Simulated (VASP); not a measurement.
# BaPbBr4 (R-3m) in VASP: single point with PBE

Aim: the single point of BaPbBr4 with PBE.

Program: VASP 6.6.1. These are calculated values, not measurements. Logs are shortened: lines on timing, memory, paths and dates and some standing lists are left out, and cuts for length are marked.

## 1. The cell of the first run

The structure is trigonal, space group R-3m (No. 166). Conventional cell: a = 5.387 Å, b = 5.387 Å, c = 26.093 Å, α = 90.00°, β = 90.00°, γ = 120.00°. Within 4.4 Å of Ba (site symmetry -3m) lie 8 Br at 3.32 to 3.37 Å. Pb (site symmetry -3m) has 8 Br at 3.17 to 3.26 Å within 4.2 Å. Within 4.2 Å of Br (site symmetry 3m) lie 1 Pb at 3.17 Å and 3 Ba at 3.32 Å and 6 Br at 3.81 to 3.90 Å. Br (site symmetry 3m) has 3 Pb at 3.26 Å and 1 Ba at 3.37 Å and 6 Br at 3.68 to 3.81 Å within 4.3 Å.

## 2. Single point, PBE

Contents of INCAR:

```
PREC = Accurate
ENCUT = 520
EDIFF = 1E-7
ISMEAR = 0
SIGMA = 0.01
LREAL = False
LASPH = True
NELM = 100
ALGO = Normal
ISIF = 2
LWAVE = False
LCHARG = True
GGA = PE
LELF = True
LVHAR = True
NBANDS = 35
```

Contents of KPOINTS:

```
Automatic mesh
0
Gamma
  6 6 6
```

Contents of POSCAR:

```
BaPbBr4
1.0
    2.6937364596      1.5552294700      8.6978086583
   -2.6937364596      1.5552294700      8.6978086583
    0.0000000000     -3.1104589401      8.6978086583
Ba Pb Br
1 1 4
Direct
    0.0000000000      0.0000000000      0.0000000000
    0.5000000000      0.5000000000      0.5000000000
    0.6216354708      0.6216354708      0.6216354708
    0.8709501755      0.8709501755      0.8709501755
    0.1290498245      0.1290498245      0.1290498245
    0.3783645292      0.3783645292      0.3783645292
```

Potentials or basis: VASP PAW PBE potentials, release 64 (Ba_sv, Pb_d, Br).

The run is started by

```
$ cat potpaw_PBE.64/Ba_sv/POTCAR potpaw_PBE.64/Pb_d/POTCAR potpaw_PBE.64/Br/POTCAR > POTCAR
$ mpirun -np 1 vasp_std > vasp.out
```

OUTCAR:

```text
PREC = Accurate
   ENCUT = 520
   EDIFF = 1E-7
   ISMEAR = 0
   LREAL = False
   LASPH = True
   NELM = 100
   ISIF = 2
   GGA = PE

 ion  position               nearest neighbor table
   1  0.000  0.000  0.000-   3 3.32   6 3.32   3 3.32   3 3.32   6 3.32   6 3.32   5 3.37   4 3.37

   2  0.500  0.500  0.500-   3 3.17   6 3.17   5 3.26   4 3.26   5 3.26   5 3.26   4 3.26   4 3.26

   3  0.622  0.622  0.622-   2 3.17   1 3.32   1 3.32   1 3.32
   4  0.871  0.871  0.871-   2 3.26   2 3.26   2 3.26   1 3.37
   5  0.129  0.129  0.129-   2 3.26   2 3.26   2 3.26   1 3.37
   6  0.378  0.378  0.378-   2 3.17   1 3.32   1 3.32   1 3.32

  LATTYP: Found a trigonal (rhomboedric) cell.
 ALAT       =     9.2372523119
 COS(alpha) =     0.8299194734

  Lattice vectors:

 A1 = (   2.6937364596,   1.5552294700,   8.6978086583)
 A2 = (  -2.6937364596,   1.5552294700,   8.6978086583)
 A3 = (   0.0000000000,  -3.1104589401,   8.6978086583)

Analysis of symmetry for initial positions (statically):
=====================================================================
 Subroutine PRICEL returns:
 Original cell was already a primitive cell.

 Routine SETGRP: Setting up the symmetry group for a
 trigonal (rhombohedral) supercell.

 Subroutine GETGRP returns: Found 12 space group operations
 (whereof 12 operations were pure point group operations)
 out of a pool of 12 trial point group operations.

The static configuration has the point symmetry D_3d.

Analysis of symmetry for dynamics (positions and initial velocities):
=====================================================================
 Subroutine PRICEL returns:
 Original cell was already a primitive cell.

 Routine SETGRP: Setting up the symmetry group for a
 trigonal (rhombohedral) supercell.

 Subroutine GETGRP returns: Found 12 space group operations
 (whereof 12 operations were pure point group operations)
 out of a pool of 12 trial point group operations.

The dynamic configuration has the point symmetry D_3d.

 Subroutine INISYM returns: Found 12 space group operations
 (whereof 12 operations are pure point group operations),
 and found     1 'primitive' translations

----------------------------------------------------------------------------------------

                                     Primitive cell

  volume of cell :     218.6305

  direct lattice vectors                    reciprocal lattice vectors
     2.693736460  1.555229470  8.697808658     0.185615782  0.107165322  0.038323829
    -2.693736460  1.555229470  8.697808658    -0.185615782  0.107165322  0.038323829
     0.000000000 -3.110458940  8.697808658     0.000000000 -0.214330644  0.038323829

  length of vectors
     9.237252312  9.237252312  9.237252312     0.217729972  0.217729972  0.217729972

  position of ions in fractional coordinates (direct lattice)
     0.000000000  0.000000000  0.000000000
     0.500000000  0.500000000  0.500000000
     0.621635471  0.621635471  0.621635471
     0.870950175  0.870950175  0.870950175
     0.129049825  0.129049825  0.129049825
     0.378364529  0.378364529  0.378364529

  ion indices of the primitive-cell ions
   primitive index   ion index
                 1           1
                 2           2
                 3           3
                 4           4
                 5           5
                 6           6

----------------------------------------------------------------------------------------

 KPOINTS: Automatic mesh

Automatic generation of k-mesh.
 Grid dimensions read from file:
 generate k-points for:    6    6    6

 Generating k-lattice:

  Cartesian coordinates                     Fractional coordinates (reciprocal lattice)
     0.030935964  0.017860887  0.006387305     0.166666667  0.000000000 -0.000000000
    -0.030935964  0.017860887  0.006387305     0.000000000  0.166666667 -0.000000000
     0.000000000 -0.035721774  0.006387305    -0.000000000 -0.000000000  0.166666667

  Length of vectors
     0.036288329  0.036288329  0.036288329

  Shift w.r.t. Gamma in fractional coordinates (k-lattice)
     0.000000000  0.000000000  0.000000000

 Subroutine IBZKPT returns following result:
 ===========================================

 Found     32 irreducible k-points:

 Following reciprocal coordinates:
            Coordinates               Weight
  0.000000  0.000000  0.000000      1.000000
  0.166667  0.000000  0.000000      6.000000
  0.333333  0.000000  0.000000      6.000000
  0.500000  0.000000  0.000000      3.000000
  0.166667  0.166667  0.000000      6.000000
  0.333333  0.166667  0.000000     12.000000
[... 16 lines left out ...]
  0.500000  0.500000  0.166667      6.000000
 -0.333333  0.500000  0.166667     12.000000
 [... further k-points ...]
   k-points           NKPTS =     32   k-points in BZ     NKDIM =     32   number of bands    NBANDS=     35
   number of dos      NEDOS =    301   number of ions     NIONS =      6
   total plane-waves  NPLWV = 343000
   dimension x,y,z NGX =    70 NGY =   70 NGZ =   70
   dimension x,y,z NGXF=   140 NGYF=  140 NGZF=  140
   ions per type =               1   1   4
   NGX,Y,Z   is equivalent  to a cutoff of  12.60, 12.60, 12.60 a.u.
   NGXF,Y,Z  is equivalent  to a cutoff of  25.20, 25.20, 25.20 a.u.
 SYSTEM =  unknown system
   PREC   = accura    normal or accurate (medium, high low for compatibility)
   ISTART =      0    job   : 0-new  1-cont  2-samecut
   ICHARG =      2    charge: 1-file 2-atom 10-const
   ISPIN  =      1    spin polarized calculation?
   LNONCOLLINEAR =      F non collinear calculations
   LSORBIT =      F    spin-orbit coupling
   LASPH  =      T    aspherical Exc in radial PAW
   ENCUT  =  520.0 eV  38.22 Ry    6.18 a.u.  17.18 17.18 17.18*2*pi/ulx,y,z
   NELM   =    100;   NELMIN=  2; NELMDL= -5     # of ELM steps
   EDIFF  = 0.1E-06   stopping-criterion for ELM
   LREAL  =      F    real-space projection
   EDIFFG = 0.1E-05   stopping-criterion for IOM
   NSW    =      0    number of steps for IOM
   IBRION =     -1    ionic relax: 0-MD 1-quasi-New 2-CG
   NFREE  =      0    steps in history (QN), initial steepest desc. (CG)
   ISIF   =      2    stress and relaxation
   ISYM   =      2    0-nonsym 1-usesym 2-fastsym
   POTIM  = 0.5000    time-step for ionic-motion
   TEBEG  =    0.0;   TEEND  =   0.0 temperature during run
   PSTRESS=    0.0 pullay stress
   NELECT =      52.0000    total number of electrons
   NUPDOWN=      -1.0000    fix difference up-down
   EMIN   =  10.00;   EMAX   =-10.00  energy-range for DOS
   EFERMI =   0.00;   METHOD = LEGACY
   ISMEAR =     0;   SIGMA  =   0.01  broadening in eV -4-tet -1-fermi 0-gaus
   EFERMI_NEDOS =   21; number of points for ismear=-14 and -15
   IALGO  =     38    algorithm
   IMIX   =      4    mixing-type and parameters
     AMIX     =   0.40;   BMIX     =  1.00
     AMIX_MAG =   1.60;   BMIX_MAG =  1.00
  volume/ion in A,a.u.               =      36.44       245.90
  Fermi-wavevector in a.u.,A,eV,Ry     =   1.014314  1.916775 13.998119  1.028833
  Thomas-Fermi vector in A             =   2.147534
   LORBIT       =      0    0 simple, 1 ext, 2 COOP (PROOUT), +10 PAW based schemes
   GGA     = PE    functional components
   LHFCALC =     F    Hartree Fock is set to
   AEXX    =    0.0000 exact exchange contribution
   IVDW    =     0    specifies the selected vdW correction
   LEPSILON=     F    determine dielectric tensor
   LRPA    =     F    only Hartree local field effects (RPA)
 non-spin polarized calculation
 Gauss-broadening in eV      SIGMA  =   0.01
  energy-cutoff  :      520.00
  volume of cell :      218.63
 maximum number of plane-waves:      5908
 NGX is ok and might be reduce to    70
   NGX = 35   NGY = 35   NGZ = 35

 number of electron      51.9999998 magnetization

 Free energy of the ion-electron system (eV)
  ---------------------------------------------------
  ext. energy  EPLUGINS =         0.00000000
  ---------------------------------------------------
  free energy    TOTEN  =       -21.40517277 eV

  energy without entropy =      -21.40517277  energy(sigma->0) =      -21.40517277

 E-fermi :   0.3980     XC(G=0):  -7.9918

 val. band max:        0.3497011387   @ k =   0.5000   0.5000   0.0000
 cond. band min:       3.7044345372   @ k =   0.5000   0.5000   0.5000
 fundamental gap:      3.3547333985
 Fermi energy:         0.3979796987

 k-point     1 :       0.0000    0.0000    0.0000
  band No.  band energies     occupation
      1     -25.7513      2.00000
      2     -15.5173      2.00000
      3     -15.4908      2.00000
      4     -15.4908      2.00000
      5     -15.4884      2.00000
      6     -15.4884      2.00000
[... 27 lines left out ...]
     34       7.3802      0.00000
     35       7.4794      0.00000

 k-point     2 :       0.1667    0.0000    0.0000
  band No.  band energies     occupation
      1     -25.7501      2.00000
      2     -15.5153      2.00000
      3     -15.4947      2.00000
      4     -15.4909      2.00000
      5     -15.4895      2.00000
      6     -15.4873      2.00000
[... 27 lines left out ...]
     34       7.0243      0.00000
     35       7.4161      0.00000

 k-point     3 :       0.3333    0.0000    0.0000
  band No.  band energies     occupation
      1     -25.7478      2.00000
      2     -15.5130      2.00000
      3     -15.5029      2.00000
      4     -15.4911      2.00000
      5     -15.4901      2.00000
      6     -15.4851      2.00000
[... 27 lines left out ...]
     34       7.2296      0.00000
     35       7.2706      0.00000

 k-point     4 :       0.5000    0.0000    0.0000
  band No.  band energies     occupation
      1     -25.7467      2.00000
      2     -15.5145      2.00000
      3     -15.5045      2.00000
      4     -15.4912      2.00000
      5     -15.4902      2.00000
      6     -15.4840      2.00000
[... 27 lines left out ...]
     34       7.1130      0.00000
     35       7.2765      0.00000

 k-point     5 :       0.1667    0.1667    0.0000
  band No.  band energies     occupation
      1     -25.7501      2.00000
      2     -15.5153      2.00000
      3     -15.4947      2.00000
      4     -15.4909      2.00000
      5     -15.4895      2.00000
      6     -15.4873      2.00000
[... 638 lines left out ...]
 k-point    22 :      -0.1667    0.3333    0.1667
  band No.  band energies     occupation
      1     -25.7467      2.00000
      2     -15.5109      2.00000
      3     -15.5042      2.00000
      4     -15.4928      2.00000
      5     -15.4900      2.00000
      6     -15.4866      2.00000
[... 27 lines left out ...]
     34       6.8385      0.00000
     35       7.8495      0.00000

 k-point    23 :       0.5000    0.5000    0.1667
  band No.  band energies     occupation
      1     -25.7478      2.00000
      2     -15.5126      2.00000
      3     -15.5027      2.00000
      4     -15.4911      2.00000
      5     -15.4901      2.00000
      6     -15.4851      2.00000
[... 27 lines left out ...]
     34       7.1694      0.00000
     35       7.5638      0.00000

 k-point    24 :      -0.3333    0.5000    0.1667
  band No.  band energies     occupation
      1     -25.7467      2.00000
      2     -15.5107      2.00000
      3     -15.5041      2.00000
      4     -15.4928      2.00000
      5     -15.4899      2.00000
      6     -15.4866      2.00000
[... 27 lines left out ...]
     34       6.8115      0.00000
     35       7.8918      0.00000

 [... further k-points ...]

------------------------ aborting loop because EDIFF is reached ----------------------------------------

  FORCE on cell =-STRESS in cart. coord.  units (eV):
  Direction    XX          YY          ZZ          XY          YZ          ZX
  --------------------------------------------------------------------------------------
  -------------------------------------------------------------------------------------
  Total        0.2723812      0.2723812      0.3118019      0.0000000     -0.0000000      0.0000000
  in kB        1.9960760      1.9960760      2.2849604      0.0000000     -0.0000000      0.0000000
  external PRESSURE =       2.0923708 kB  Pullay stress =       0.0000000 kB

 VOLUME and BASIS-vectors are now :
 -----------------------------------------------------------------------------
  energy-cutoff  :      520.00
  volume of cell :      218.63
      direct lattice vectors                 reciprocal lattice vectors
     2.693736460  1.555229470  8.697808658     0.185615782  0.107165322  0.038323829
    -2.693736460  1.555229470  8.697808658    -0.185615782  0.107165322  0.038323829
     0.000000000 -3.110458940  8.697808658     0.000000000 -0.214330644  0.038323829

 POSITION                                       TOTAL-FORCE (eV/Angst)
 -----------------------------------------------------------------------------------
      0.00000      0.00000      0.00000         0.000000      0.000000      0.000000
      0.00000     -0.00000     13.04671         0.000000      0.000000      0.000000
      0.00000     -0.00000     16.22060         0.000000      0.000000     -0.025231
      0.00000     -0.00000     22.72607         0.000000      0.000000     -0.028665
      0.00000     -0.00000      3.36735         0.000000     -0.000000      0.028665
      0.00000     -0.00000      9.87283         0.000000     -0.000000      0.025231
 -----------------------------------------------------------------------------------
    total drift:                                0.000000      0.000000      0.000000

  FREE ENERGIE OF THE ION-ELECTRON SYSTEM (eV)
  ---------------------------------------------------
  free  energy   TOTEN  =       -21.4051727706 eV

  energy  without entropy=      -21.4051727706  energy(sigma->0) =      -21.40517277
```

Wall time 27 min (1 thread of Intel Xeon Platinum 8375C at 2.90GHz (Ice Lake), shared host); peak memory 0.79 GiB.

Results:

| Property | Result |
| --- | --- |
| Free energy | -21.4052 eV |
| Pressure | 0.2 GPa |
| Largest force | 0.029 eV/Å |
| Band gap on the k mesh | 3.35 eV (least direct gap 3.54 eV) |

Forces in eV/Å, atoms in the order of the input:
```
Ba   0.000  0.000  0.000
Pb   0.000  0.000  0.000
Br   0.000  0.000 -0.025
Br   0.000  0.000 -0.029
Br   0.000  0.000  0.029
Br   0.000  0.000  0.025
```

Levels at points of the mesh, in eV from the valence-band top:
| k point | band 22 | band 23 | band 24 | band 25 | band 26 | band 27 | band 28 | band 29 | band 30 | band 31 |
| --- | --- | --- | --- | --- | --- | --- | --- | --- | --- | --- |
| (0.00, 0.00, 0.00) | -1.30 | -0.76 | -0.53 | -0.53 | -0.42 | 3.73 | 3.73 | 3.95 | 5.06 | 5.06 |
| (0.50, 0.00, 0.00) | -0.85 | -0.55 | -0.38 | -0.30 | -0.15 | 3.56 | 4.21 | 4.59 | 5.28 | 5.69 |
| (0.50, 0.50, 0.00) | -1.17 | -0.49 | -0.26 | -0.21 | 0.00 | 3.54 | 4.69 | 4.73 | 5.00 | 5.67 |
| (0.50, 0.50, 0.50) | -1.03 | -0.86 | -0.72 | -0.72 | -0.22 | 3.35 | 3.62 | 3.62 | 5.24 | 5.24 |

Caveat: spin-orbit coupling is left out, which moves the levels of the heavy elements. A k mesh can miss the band edges.
